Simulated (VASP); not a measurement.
VASP runs on Ni (space group Fm-3m) share one base input (PBE GGA, plane waves, VASP's PBE PAW potentials (set 64)) and change the settings named in each case.

File POSCAR:
```
Ni
1
    0.0000000000     1.7549510000     1.7549510000
    1.7549510000     0.0000000000     1.7549510000
    1.7549510000     1.7549510000     0.0000000000
Ni
1
Direct
  0.0000000000   0.0000000000   0.0000000000
```

### KPOINTS
```
Automatic mesh
0
Gamma
11 11 11
0 0 0
```

INCAR:
```
! general
SYSTEM   =  Ni
PREC     =  Accurate
ENCUT    =  300   ! plane-wave cut-off (eV)
LREAL    =  F   ! projection in real space or not
LASPH    =  T

! electronic loop
EDIFF    =  1E-6   ! SCF stop (eV)
NELM     =  100   ! most electronic steps
ALGO     =  Normal   ! blocked Davidson
LMAXMIX  =  4   ! l cut-off of mixed one-centre charges

! smearing
ISMEAR   =  0   ! Gaussian
SIGMA    =  0.05

! functional
GGA      =  PE   ! PBE

! spin
ISPIN    =  2

! ions
ISIF     =  2   ! forces and stress, cell fixed

! output
LWAVE    =  F
LCHARG   =  F
LORBIT   =  11   ! lm-projected
```

POTCAR, in this order: Ni (PBE.64 set). Program: vasp_std. The INCAR's line for the spin-polarised start is left out here.

```csv
change,E(σ→0) (eV/atom),pressure (GPa)
base run,-5.4816,0.80
EDIFF = 1E-01,-5.4852,2.98
EDIFF = 1E-02,-5.4825,1.59
EDIFF = 1E-03,-5.4816,0.50
EDIFF = 1E-04,-5.4816,0.20
EDIFF = 1E-05,-5.4816,0.22
EDIFF = 1E-06,-5.4816,0.80
EDIFF = 1E-08,-5.4816,0.56
EDIFF = 1E-10,-5.4816,0.56
EDIFF = 1E-12 (not converged),-5.4816,0.56
```

Energies of different potentials or functionals have different zeros.  The run has a spin-polarised start. At 300 eV the pressure can carry a Pulay error. The changes with EDIFF are leftover SCF error, not physics: the pressure settles at 0.56 GPa only from EDIFF = 1E-08 on, so the base run's 0.80 GPa isn't converged either, while the energy is steady from 1E-03 on.

Left out are runs that ran out of time, are held back, or changed the cell or the kind of run, fixed moments of cells without a moment, rows past the twelfth, gaps on odd meshes, pressures of charged cells and columns that move by less than the noise.

The structure comes from a computed database's Ni entry; how it stands against other phases isn't given here. The cell was not relaxed at this level, its lattice was scaled by up to 2.5 %. The spin order is the one that the start imposed; others were not tried in this run.
